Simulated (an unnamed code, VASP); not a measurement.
# TeIrS (1T-IrSTe monolayer) in two plane-wave programs, part 2 of 2

Aim: how closely do two programs agree when they are given the same cell, functional and k mesh? Of the first pair: The structure shown is the start of the unnamed-code relaxation below; VASP solves that cell, so the two are compared at the walk's first step.

VASP 6.6.1 and the unnamed code.

So far: Set-up; the unnamed code: relaxation, PBE.

## Step 3: VASP: single point, PBE, start cell, pair 1

Level of this step: PBE, zero-moment start; plane waves and PAW (Te, Ir, S) (VASP).

The same cell, functional, mesh and smearing now go to VASP, with its own data sets.

Lines of VASP's logs that name or quote its potential files are left out.

Contents of INCAR:

```
SYSTEM = TeIrS
PREC = Accurate
ENCUT = 400
EDIFF = 1E-06
NELM = 200
ISMEAR = -1
SIGMA = 0.05
LREAL = .FALSE.
ALGO = Normal
GGA = PE
NBANDS = 18
ISPIN = 2
MAGMOM = 0 0 0
LASPH = .TRUE.
LMAXMIX = 4
LORBIT = 11
LWAVE = .FALSE.
LCHARG = .FALSE.
ISIF = 2
LDIPOL = .TRUE.
IDIPOL = 3
DIPOL = 0.5 0.5 0.323
LVHAR = .TRUE.
GGA_COMPAT = .FALSE.
NELMDL = -8
KPAR = 2
```

Contents of POSCAR:

```
TeIrS
1.0
    3.5810570000      0.0000000000      0.0000000000
   -1.7905280000      3.1012860000      0.0000000000
    0.0000000000      0.0000000000     29.3632170000
Te Ir S
1 1 1
Direct
    0.6666664805      0.3333333333      0.2724497115
    0.9999998138      1.0000000000      0.3299321733
    0.3333331472      0.6666666666      0.3671807827
```

Contents of KPOINTS:

```
Automatic mesh
0
Gamma
9 9 1
0 0 0
```

The projector-augmented-wave data sets are Te, Ir and S (PBE family, release 64).

Run with:

```bash
mpirun -np 2 vasp_std
```

Numbers of over 12 decimals in the logs are rounded to 6 here.

The program printed:

```text
[banner, memory and clock lines left out]
running    2 mpi-ranks, on    1 nodes
 distrk:  each k-point on    1 cores,    2 groups
 distr:  one band on    1 cores,    1 groups

 POSCAR found type information on POSCAR TeIrS
 POSCAR found :  3 types and       3 ions
 LDA part: xc-table for (Slater+PW92), standard interpolation
 POSCAR, INCAR and KPOINTS ok, starting setup
 FFT: planning ... GRIDC
 FFT: planning ... GRID_SOFT
 FFT: planning ... GRID
 WAVECAR not read
 entering main loop
       N       E                     dE             d eps       ncg     rms          rms(c)
DAV:   1     0.148791145633E+03    0.14879E+03   -0.55813E+03   864   0.651E+02
DAV:   2     0.104052343569E+01   -0.14775E+03   -0.13513E+03  1136   0.176E+02
DAV:   3    -0.166971676548E+02   -0.17738E+02   -0.17512E+02  1182   0.661E+01
DAV:   4    -0.171199088906E+02   -0.42274E+00   -0.41943E+00  1178   0.126E+01
DAV:   5    -0.171289647319E+02   -0.90558E-02   -0.90480E-02  1346   0.159E+00
DAV:   6    -0.171290500277E+02   -0.85296E-04   -0.85295E-04  1234   0.131E-01
DAV:   7    -0.171290518696E+02   -0.18419E-05   -0.18419E-05  1364   0.178E-02
DAV:   8    -0.171290518893E+02   -0.19695E-07   -0.19664E-07   974   0.168E-03    0.179E+01
DAV:   9    -0.166589541188E+02    0.47010E+00   -0.26096E+00  1270   0.173E+01    0.909E+00
DAV:  10    -0.166344136468E+02    0.24540E-01   -0.12069E+00  1230   0.129E+01    0.437E+00
DAV:  11    -0.165262139831E+02    0.10820E+00   -0.35011E-01  1112   0.720E+00    0.990E-01
DAV:  12    -0.165217849812E+02    0.44290E-02   -0.47824E-02  1032   0.122E+00    0.455E-01
DAV:  13    -0.165219616692E+02   -0.17669E-03   -0.47840E-03  1052   0.426E-01    0.402E-01
DAV:  14    -0.165220020513E+02   -0.40382E-04   -0.80070E-04  1162   0.204E-01    0.210E-01
[...]
DAV:  21    -0.165219553349E+02   -0.22559E-04   -0.82462E-07   872   0.362E-03    0.284E-03
DAV:  22    -0.165219697824E+02   -0.14448E-04   -0.63392E-07   870   0.295E-03    0.155E-03
DAV:  23    -0.165219758415E+02   -0.60591E-05   -0.85284E-08   892   0.140E-03    0.158E-03
DAV:  24    -0.165219827246E+02   -0.68831E-05   -0.87886E-08   824   0.112E-03    0.672E-04
DAV:  25    -0.165219851058E+02   -0.23812E-05   -0.24132E-08   876   0.645E-04    0.520E-04
DAV:  26    -0.165219874862E+02   -0.23805E-05   -0.28474E-08   836   0.500E-04    0.373E-04
DAV:  27    -0.165219889094E+02   -0.14232E-05   -0.36814E-08   872   0.692E-04    0.355E-04
DAV:  28    -0.165219891995E+02   -0.29010E-06   -0.22841E-09   944   0.299E-04
   1 F= -.16521989E+02 E0= -.16511939E+02  d E =-.201008E-01  mag=    -0.0000
```

Parts of OUTCAR (step 3):

```text
ion  position               nearest neighbor table
   1  0.667  0.333  0.272-   2 2.67   2 2.67   2 2.67
   2  1.000  0.000  0.330-   3 2.34   3 2.34   3 2.34   1 2.67   1 2.67   1 2.67
   3  0.333  0.667  0.367-   2 2.34   2 2.34   2 2.34

  LATTYP: Found a hexagonal cell.
 ALAT       =     3.5810570000
 C/A-ratio  =     8.1995949799

 Subroutine GETGRP returns: Found  6 space group operations
 (whereof  6 operations were pure point group operations)

The static configuration has the point symmetry C_3v.

 Found     12 irreducible k-points:

   k-points           NKPTS =     12   k-points in BZ     NKDIM =     12   number of bands    NBANDS=     18

   dimension x,y,z NGX =    24 NGY =   24 NGZ =  192
   dimension x,y,z NGXF=    48 NGYF=   48 NGZF=  384

   ENCUT  =  400.0 eV  29.40 Ry    5.42 a.u.   5.84  5.84 47.88*2*pi/ulx,y,z

   NELECT =      21.0000    total number of electrons

 k-points in reciprocal lattice and weights: Automatic mesh
   0.00000000  0.00000000  0.00000000       0.012
   0.11111111  0.00000000  0.00000000       0.074
   0.22222222  0.00000000  0.00000000       0.074
   0.33333333  0.00000000  0.00000000       0.074
   0.44444444  0.00000000  0.00000000       0.074
   0.11111111  0.11111111  0.00000000       0.074
   0.22222222  0.11111111  0.00000000       0.148
   0.33333333  0.11111111  0.00000000       0.148
   0.44444444  0.11111111  0.00000000       0.074
   0.22222222  0.22222222  0.00000000       0.074
   0.33333333  0.22222222  0.00000000       0.148
   0.33333333  0.33333333  0.00000000       0.025

 dipolmoment           0.000000      0.000000      0.046203 electrons x Angstroem

 average (electrostatic) potential at core
       1 -97.3802       2 -60.9974       3 -94.8846

 E-fermi :  -2.4703

 spin component 1
 k-point     1 :       0.0000    0.0000    0.0000
  band No.  band energies     occupation
    ...
      5      -8.0701      1.00000
      6      -5.1253      1.00000
      7      -5.1253      1.00000
      8      -5.0652      1.00000
      9      -2.8572      0.99956
     10      -2.3158      0.04350
     11      -2.3158      0.04350
     12       0.8896      0.00000
     13       0.8896      0.00000
     14       1.1033      0.00000
    ...

 k-point     2 :       0.1111    0.0000    0.0000
  band No.  band energies     occupation
    ...
      5      -7.9826      1.00000
      6      -5.3937      1.00000
      7      -5.2505      1.00000
      8      -4.9022      1.00000
      9      -3.4480      1.00000
     10      -2.2739      0.01930
     11      -2.1207      0.00092
     12      -0.0875      0.00000
     13       0.5965      0.00000
     14       1.4055      0.00000
    ...

 k-point     3 :       0.2222    0.0000    0.0000
  band No.  band energies     occupation
    ...
      5      -7.7467      1.00000
      6      -6.3648      1.00000
      7      -5.4262      1.00000
      8      -4.8766      1.00000
      9      -3.7718      1.00000
     10      -2.4365      0.33686
     11      -2.4240      0.28346
     12      -0.9376      0.00000
     13       0.2351      0.00000
     14       2.0701      0.00000
    ...

 k-point     4 :       0.3333    0.0000    0.0000
  band No.  band energies     occupation
    ...
      7      -5.3245      1.00000
      8      -5.1315      1.00000
      9      -4.1106      1.00000
     10      -3.0305      0.99999
     11      -3.0190      0.99998
     12      -0.7448      0.00000
     13       0.1792      0.00000
     14       2.0590      0.00000
     15       3.0461      0.00000
     16       3.4531      0.00000
    ...

 k-point     5 :       0.4444    0.0000    0.0000
  band No.  band energies     occupation
    ...
      7      -5.4392      1.00000
      8      -4.8932      1.00000
      9      -4.2275      1.00000
     10      -3.7521      1.00000
     11      -3.6298      1.00000
     12      -0.3272      0.00000
     13       0.2164      0.00000
     14       1.6757      0.00000
     15       2.8173      0.00000
     16       4.1522      0.00000
    ...

 k-point     6 :       0.1111    0.1111    0.0000
  band No.  band energies     occupation
    ...
      6      -5.8476      1.00000
      7      -5.6319      1.00000
      8      -4.7946      1.00000
      9      -3.7588      1.00000
     10      -2.5411      0.80472
     11      -2.0434      0.00020
     12      -0.6045      0.00000
     13      -0.1457      0.00000
     14       1.8655      0.00000
     15       2.7396      0.00000
    ...

  Total        2.2530973      2.2530968      1.5670205      0.0000004      0.0000000      0.0000000
  in kB       11.0696487     11.0696463      7.6988982      0.0000018      0.0000000      0.0000000
  external PRESSURE =       9.9460644 kB  Pullay stress =       0.0000000 kB

  energy-cutoff  :      400.00
  volume of cell :      326.10
      direct lattice vectors                 reciprocal lattice vectors
     3.581057000  0.000000000  0.000000000     0.279247161  0.161223396  0.000000000
    -1.790528000  3.101286000  0.000000000     0.000000000  0.322446882  0.000000000
     0.000000000  0.000000000 29.363217000     0.000000000  0.000000000  0.034056214

 POSITION                                       TOTAL-FORCE (eV/Angst)
 -----------------------------------------------------------------------------------
      1.79053      1.03376      8.00000         0.000000      0.000000     -0.726285
      3.58106      0.00000      9.68787         0.000000      0.000000      0.405147
     -0.00000      2.06752     10.78161        -0.000000      0.000000      0.321138
 -----------------------------------------------------------------------------------
    total drift:                                0.000585      0.000001     -0.000098

  FREE ENERGIE OF THE ION-ELECTRON SYSTEM (eV)
  ---------------------------------------------------
  free  energy   TOTEN  =       -16.5219891995 eV

  energy  without entropy=      -16.5018883757  energy(sigma->0) =      -16.51193879

 vacuum level on the upper side and lower side of the slab         2.726         1.974

 total charge
# of ion       s       p       d       tot
------------------------------------------
    1        1.395   1.925   0.061   3.381
    2        0.659   0.660   7.158   8.476
    3        1.348   2.277   0.000   3.625
--------------------------------------------------
tot          3.401   4.862   7.219  15.482

 magnetization (x)
# of ion       s       p       d       tot
------------------------------------------
    1       -0.000  -0.000  -0.000  -0.000
    2        0.000   0.000   0.000   0.000
    3       -0.000  -0.000   0.000  -0.000
--------------------------------------------------
tot          0.000  -0.000   0.000  -0.000

[... 4 further parts left out ...]
```

This run allows spin, but its moments start at zero, where symmetry between the spins tends to hold them, although Ir can carry a moment. Its electron count is odd, so without a moment it is a metal by construction.

## Step 4: Side by side

Known differences besides the potentials themselves: the unnamed code cuts the interaction across the vacuum, VASP repeats the sheet with a dipole correction (LDIPOL); the data sets hold 39 valence electrons in the unnamed code (on its default PAW (the set named soft_2) files) and 21 in VASP; the cutoff is 420 eV in the unnamed code and 400 eV in VASP. Total energies have different zeros and are not compared.

Forces (eV/Å; atoms numbered as in POSCAR):

```tsv
atom	unnamed code x, y, z	VASP x, y, z
Te1	0.000, 0.000, -0.722	0.000, 0.000, -0.726
Ir2	0.000, 0.000, 0.442	0.000, 0.000, 0.405
S3	0.000, 0.000, 0.280	0.000, 0.000, 0.321
```

The forces differ by 19 meV/Å r.m.s., which is 6.2 % of the r.m.s. force of 0.297 eV/Å (both taken over all components). Moments aren't recorded for both runs of this pair, so they may hold unlike magnetic states. Where the cell holds vacuum, a pressure given here is an average over it and none of the material.

## Step 5: Further runs

Further runs change the set-up of one program: the unnamed code's method, potentials or start, or VASP's data sets, cutoff or form of LDA. The table gives that difference for each run.

```tsv
run	r.m.s. force difference (meV/Å)
as above	19
VASP with the data sets Te_sv_GW, Ir and S and a cutoff of 520 eV	18
```

## Step 6: unnamed code: relaxation, PBE

This run makes the geometry at which the two programs are then compared.

The structure compared here is the end of the unnamed-code relaxation.

This is the run of step 2 again, met here at its other cell.

## Step 7: VASP: single point, PBE, relaxed cell, pair 2

The same cell, functional, mesh and smearing now go to VASP, with its own data sets.

INCAR is that of step 3.

Contents of POSCAR:

```
TeIrS
1.0
    3.6741629167      0.0000000000      0.0000000000
   -1.8370814583      3.1819184235      0.0000000000
    0.0000000000      0.0000000000     29.3632172985
Te Ir S
1 1 1
Direct
    0.6666666667      0.3333333333      0.2733038747
    0.0000000000      1.0000000000      0.3301429307
    0.3333333334      0.6666666666      0.3661158348
```

KPOINTS is that of step 3.

Run with:

```bash
mpirun -np 2 vasp_std
```

The program printed:

```text
[... set-up lines as in an earlier step ...]
 entering main loop
       N       E                     dE             d eps       ncg     rms          rms(c)
DAV:   1     0.147476777027E+03    0.14748E+03   -0.54354E+03   864   0.642E+02
DAV:   2     0.608354193742E+00   -0.14687E+03   -0.13460E+03  1258   0.168E+02
DAV:   3    -0.167558604114E+02   -0.17364E+02   -0.17126E+02  1088   0.640E+01
DAV:   4    -0.172033293556E+02   -0.44747E+00   -0.44326E+00  1226   0.129E+01
[...]
DAV:  26    -0.165675289590E+02   -0.29902E-05   -0.44418E-08   840   0.694E-04    0.254E-04
DAV:  27    -0.165675302187E+02   -0.12597E-05   -0.32751E-08   856   0.473E-04    0.205E-04
DAV:  28    -0.165675311314E+02   -0.91261E-06   -0.88477E-09   876   0.307E-04
   1 F= -.16567531E+02 E0= -.16557163E+02  d E =-.207364E-01  mag=    -0.0000
```

Parts of OUTCAR (step 7):

```text
  Total        0.0261030      0.0261030      0.0178100      0.0000000     -0.0000000     -0.0000000
  in kB        0.1218286      0.1218286      0.0831236      0.0000000     -0.0000000     -0.0000000
  external PRESSURE =       0.1089269 kB  Pullay stress =       0.0000000 kB

 POSITION                                       TOTAL-FORCE (eV/Angst)
 -----------------------------------------------------------------------------------
      1.83708      1.06064      8.02508         0.000000     -0.000000      0.003233
      0.00000      0.00000      9.69406        -0.000000      0.000000     -0.034175
      0.00000      2.12128     10.75034        -0.000000     -0.000000      0.030941
 -----------------------------------------------------------------------------------
    total drift:                               -0.000001      0.000000     -0.000141

  FREE ENERGIE OF THE ION-ELECTRON SYSTEM (eV)
  ---------------------------------------------------
  free  energy   TOTEN  =       -16.5675311314 eV

  energy  without entropy=      -16.5467947314  energy(sigma->0) =      -16.55716293

 magnetization (x)
# of ion       s       p       d       tot
------------------------------------------
    1       -0.000   0.000  -0.000  -0.000
    2       -0.000  -0.000  -0.000  -0.000
    3        0.000  -0.000   0.000  -0.000
--------------------------------------------------
tot         -0.000  -0.000  -0.000  -0.000

[... 1 part as in an earlier step ...]

[... 2 further parts left out ...]
[key lines of the parts left out:]
E-fermi :  -2.6875
```

## Step 8: Comparison

What differs besides the data sets and the points named for the pairs above, as far as they apply: the data sets hold 39 valence electrons in the unnamed code (on its default PAW (the set named soft_2) files) and 21 in VASP. Total energies have different zeros and are not compared.

The largest component of a force difference here is 29 meV/Å. Where the cell holds vacuum, a pressure given here is an average over it and none of the material.

## Step 9: Outcome

- r.m.s. force difference (single point, PBE, start cell, pair 1): 6.2 % of the r.m.s. force
- r.m.s. force difference (single point, PBE, relaxed cell, pair 2): 14 meV/Å

The r.m.s. force difference is 6.2 % of the r.m.s. force (single point, PBE, start cell, pair 1), beyond the 3 % picked in this series as the mark of a large difference. The data sets hold unlike numbers of valence electrons (39 in the unnamed code and 21 in VASP), so part of the differences may come from the potentials. For single point, PBE, start cell, pair 1, no further run moves any of the tabulated differences by more than a quarter of its size. What causes the difference of the single point, PBE, relaxed cell, pair 2 pair stays open here. How closely two codes agree says nothing of how well the functional describes the real material.

[Lines on the potential files, build, host, timing and source positions are cut from VASP's logs without a mark.]

[Logs are printed without paths, hosts, clocks, repeated set-up lines and the standing remarks that a program may print on its own settings, such as how far it seeks lower states.]

[Hosts, paths, dates, database ids (printed as entryN), source tags and the programs' standing remarks are cut or masked in the printed files.]

[VASP runs that did not converge can be left out without a line of their own.]
